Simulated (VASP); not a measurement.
The system is ZrNbO4.

```
Zr Nb O
1.0
     5.10000    0.00000    0.00000
     0.00000    5.15000    0.00000
    -0.82128    0.00000    5.18536
Zr Nb O
2 2 8
Direct
  0.27500 0.79000 0.20800
  0.27500 0.21000 0.70800
  0.72500 0.29000 0.29200
  0.72500 0.71000 0.79200
  0.07000 0.08200 0.34500
  0.93000 0.58200 0.15500
  0.93000 0.41800 0.65500
  0.07000 0.91800 0.84500
  0.45000 0.50700 0.47900
  0.55000 0.99300 0.52100
  0.45000 0.49300 0.97900
  0.55000 0.00700 0.02100
```

The cell was built by a generator and needn't be a form met in nature.

```yaml
Program: VASP 6.6.1
Task: relaxation of cell and atoms
Functional: PBE
Potentials_or_basis: VASP PAW PBE potentials, release 64 (Zr_sv, Nb_sv, O)
Cutoff: 520 eV
k_mesh: 3 × 3 × 3
Occupations: gaussian, width 0.15 eV
Spin: no spin polarisation
```

At the start: pressure 3.5 GPa; volume 11.35 Å³/atom.

Question: Where does the relaxation end?

Answer: Over 10 steps the energy falls by 31.0 meV/atom and the volume is 11.50 Å³/atom (+1.3 %); space group Pc (No. 7, to 0.05 Å).

Step by step:
| step | energy change (eV) | largest force (eV/Å) | pressure (GPa) | volume (Å³) |
| --- | --- | --- | --- | --- |
| 1 | 0.0000 | 1.2648 | 3.53 | 136.19 |
| 2 | -0.2371 | 0.4729 | -4.54 | 141.16 |
| 3 | -0.2554 | 0.3814 | -2.86 | 140.09 |
| 4 | -0.3157 | 0.4653 | 2.27 | 137.20 |
| 5 | -0.3179 | 0.4056 | 1.67 | 137.64 |
| 6 | -0.3623 | 0.2498 | 0.09 | 138.09 |
| 7 | -0.3628 | 0.2420 | -0.01 | 138.13 |
| 8 | -0.3697 | 0.1314 | -0.09 | 138.15 |
| 9 | -0.3698 | 0.1201 | -0.10 | 138.15 |
| 10 | -0.3715 | 0.0651 | 0.00 | 138.02 |

Final structure:
```yaml
crystal:
  lattice:
    - [5.12637, 0.00000, -0.12202]
    - [0.00000, 5.16013, 0.00000]
    - [-0.94982, 0.00000, 5.24039]
  atoms:
    - { symbol: Zr, position: [0.28290, 0.80067, 0.21001] }
    - { symbol: Zr, position: [0.28290, 0.19933, 0.71001] }
    - { symbol: Nb, position: [0.72215, 0.29969, 0.29323] }
    - { symbol: Nb, position: [0.72215, 0.70031, 0.79323] }
    - { symbol: O, position: [0.05877, 0.08447, 0.34317] }
    - { symbol: O, position: [0.92309, 0.58043, 0.14752] }
    - { symbol: O, position: [0.92309, 0.41957, 0.64752] }
    - { symbol: O, position: [0.05877, 0.91553, 0.84317] }
    - { symbol: O, position: [0.44602, 0.50297, 0.48430] }
    - { symbol: O, position: [0.56707, 0.99551, 0.52177] }
    - { symbol: O, position: [0.44602, 0.49703, 0.98430] }
    - { symbol: O, position: [0.56707, 0.00449, 0.02177] }
```

Caveat: the k mesh is coarse (spacing up to 0.42 Å⁻¹), so the values aren't converged.

The PBE cell relaxation behind this (12 atoms in its input) needed 7.1 min (wall time) on one MPI rank of Intel Xeon Platinum 8488C (Sapphire Rapids). Command: `mpirun -np 1 vasp_std > vasp.out`. The host was shared with other jobs, which can slow a run.
